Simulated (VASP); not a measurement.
# BaP (P6_3mc) in VASP: a series of runs, part 2 of 2

VASP 6.6.1.

### Step 4. Single point, PBE

Contents of INCAR:

```
SYSTEM = BaP
PREC = Accurate ; ENCUT = 520
EDIFF = 1E-6 ; ISMEAR = 1
SIGMA = 0.15 ; LREAL = .False.
LASPH = .True. ; NELM = 80
ALGO = Normal ; ISIF = 2
LWAVE = .False. ; LCHARG = .False.
GGA = PE ; NBANDS = 23
```

Contents of KPOINTS:

```
regular mesh
0
Gamma
  5 5 3
  0 0 0
```

Contents of POSCAR:

```
BaP
1.0
    4.1886420000      0.0000000000      0.0000000000
   -2.0943210000      3.6274720000      0.0000000000
    0.0000000000      0.0000000000      6.8020140000
Ba P
2 2
Direct
    0.3333300000      0.6666700000      0.0000000000
    0.6666600000      0.3333300000      0.5000000000
    0.3333300000      0.6666700000      0.3775000000
    0.6666600000      0.3333300000      0.8775000000
```

Potentials or basis: VASP PAW PBE potentials, release 64 (Ba_sv, P).

On the command line:

```sh
cat potpaw_PBE.64/Ba_sv/POTCAR potpaw_PBE.64/P/POTCAR > POTCAR
mpirun -np 1 vasp_std > vasp.out
```

OUTCAR:

```text
SYSTEM = BaP
   PREC = Accurate
   ENCUT = 520
   EDIFF = 1E-6
   ISMEAR = 1
   LREAL = .False.
   LASPH = .True.
   NELM = 80
   ISIF = 2
   GGA = PE

 ion  position               nearest neighbor table
   1  0.333  0.667  0.000-   4 2.56   4 2.56   4 2.56   3 2.57   2 4.17   2 4.17   2 4.17   2 4.17
                             2 4.17   2 4.17
   2  0.667  0.333  0.500-   3 2.56   3 2.56   3 2.56   4 2.57   1 4.17   1 4.17   1 4.17   1 4.17
                             1 4.17   1 4.17
   3  0.333  0.667  0.377-   2 2.56   2 2.56   2 2.56   1 2.57
   4  0.667  0.333  0.877-   1 2.56   1 2.56   1 2.56   2 2.57

  LATTYP: Found a hexagonal cell.
 ALAT       =     4.1886420000
 C/A-ratio  =     1.6239186830

  Lattice vectors:

 A1 = (   4.1886420000,   0.0000000000,   0.0000000000)
 A2 = (  -2.0943210000,   3.6274720000,   0.0000000000)
 A3 = (   0.0000000000,   0.0000000000,   6.8020140000)

Analysis of symmetry for initial positions (statically):
=====================================================================
 Subroutine PRICEL returns:
 Original cell was already a primitive cell.

 Routine SETGRP: Setting up the symmetry group for a
 hexagonal supercell.

 Subroutine GETGRP returns: Found  4 space group operations
 (whereof  1 operations were pure point group operations)
 out of a pool of 24 trial point group operations.

The static configuration has the point symmetry C_1 .
 The point group associated with its full space group is C_2v.

Analysis of symmetry for dynamics (positions and initial velocities):
=====================================================================
 Subroutine PRICEL returns:
 Original cell was already a primitive cell.

 Routine SETGRP: Setting up the symmetry group for a
 hexagonal supercell.

 Subroutine GETGRP returns: Found  4 space group operations
[... 117 lines left out ...]
   EFERMI_NEDOS =   21; number of points for ismear=-14 and -15
   IALGO  =     38    algorithm
   IMIX   =      4    mixing-type and parameters
     AMIX     =   0.40;   BMIX     =  1.00
     AMIX_MAG =   1.60;   BMIX_MAG =  1.00
  volume/ion in A,a.u.               =      25.84       174.36
  Fermi-wavevector in a.u.,A,eV,Ry     =   1.083953  2.048373 15.986210  1.174953
  Thomas-Fermi vector in A             =   2.220031
   LORBIT       =      0    0 simple, 1 ext, 2 COOP (PROOUT), +10 PAW based schemes
   GGA     = PE    functional components
   LHFCALC =     F    Hartree Fock is set to
   AEXX    =    0.0000 exact exchange contribution
   IVDW    =     0    specifies the selected vdW correction
   LEPSILON=     F    determine dielectric tensor
   LRPA    =     F    only Hartree local field effects (RPA)
 non-spin polarized calculation
 Methfessel and Paxton  Order N= 1 SIGMA  =   0.15
  energy-cutoff  :      520.00
  volume of cell :      103.35
 maximum number of plane-waves:      2788
   NGX = 15   NGY = 15   NGZ = 25

 number of electron      29.9999998 magnetization

 Free energy of the ion-electron system (eV)
  ---------------------------------------------------
  ext. energy  EPLUGINS =         0.00000000
  ---------------------------------------------------
  free energy    TOTEN  =        -9.62312611 eV

  energy without entropy =       -9.61640370  energy(sigma->0) =       -9.62088531

 E-fermi :   3.7199     XC(G=0):  -9.5243

 val. band max:        3.7019226937   @ k =  -0.4000   0.2000   0.3333
 cond. band min:       3.8212997261   @ k =   0.4000   0.0000   0.3333
 fundamental gap:      0.1193770324
 Fermi energy:         3.7199307831

 k-point     1 :       0.0000    0.0000    0.0000
  band No.  band energies     occupation
      1     -22.7934      2.00000
      2     -22.6126      2.00000
      3     -10.0191      2.00000
      4      -8.2127      2.00000
      5      -8.2127      2.00000
      6      -7.9700      2.00000
[... 457 lines left out ...]
     22       9.9269      0.00000
     23      10.5453      0.00000

------------------------ aborting loop because EDIFF is reached ----------------------------------------

  FORCE on cell =-STRESS in cart. coord.  units (eV):
  Direction    XX          YY          ZZ          XY          YZ          ZX
  --------------------------------------------------------------------------------------
  -------------------------------------------------------------------------------------
  Total       23.4463186     23.4479961     24.0212353      0.0000000      0.0000000      0.0000000
  in kB      363.4715401    363.4975455    372.3840635      0.0000000      0.0000000      0.0000000
  external PRESSURE =     366.4510497 kB  Pullay stress =       0.0000000 kB

 VOLUME and BASIS-vectors are now :
 -----------------------------------------------------------------------------
  energy-cutoff  :      520.00
  volume of cell :      103.35
      direct lattice vectors                 reciprocal lattice vectors
     4.188642000  0.000000000  0.000000000     0.238740862  0.137837039  0.000000000
    -2.094321000  3.627472000  0.000000000     0.000000000  0.275674078  0.000000000
     0.000000000  0.000000000  6.802014000     0.000000000  0.000000000  0.147015281

 POSITION                                       TOTAL-FORCE (eV/Angst)
 -----------------------------------------------------------------------------------
     -0.00002      2.41833      0.00000         0.000000     -0.000213     -0.105039
      2.09430      1.20915      3.40101        -0.000000      0.000213     -0.105039
     -0.00002      2.41833      2.56776         0.000000     -0.000223      0.105039
      2.09430      1.20915      5.96877         0.000000      0.000223      0.105039
 -----------------------------------------------------------------------------------
    total drift:                                0.000000      0.000000     -0.000554

  FREE ENERGIE OF THE ION-ELECTRON SYSTEM (eV)
  ---------------------------------------------------
  free  energy   TOTEN  =        -9.6231261137 eV

  energy  without entropy=       -9.6164037000  energy(sigma->0) =       -9.62088531
```

stdout:

```text
POSCAR found type information on POSCAR BaP
 POSCAR found :  2 types and       4 ions
 scaLAPACK will be used
 LDA part: xc-table for (Slater+PW92), standard interpolation
 POSCAR, INCAR and KPOINTS ok, starting setup
 FFT: planning ... GRIDC
 FFT: planning ... GRID_SOFT
 FFT: planning ... GRID
 WAVECAR not read
 entering main loop
```

Run time: 28 s. Hardware: 1 thread of AMD EPYC 9R45 (Zen 5), shared host; peak memory 0.2 GiB.

Results:

* Free energy: -9.6231 eV
* Pressure: 36.6 GPa
* Largest force: 0.105 eV/Å
* Band gap on the k mesh: none (metal or under the smearing width)

Forces in eV/Å, atoms in the order of the input:
```
Ba   0.000  0.000 -0.105
Ba   0.000  0.000 -0.105
P    0.000  0.000  0.105
P    0.000  0.000  0.105
```

Stress tensor (GPa, compression positive):
```
36.35  0.00  0.00
 0.00 36.35  0.00
 0.00  0.00 37.24
```

Caveat: the pressure on the cell as given is tens of GPa. The run has no spin-orbit coupling, so splittings on Ba are missing.
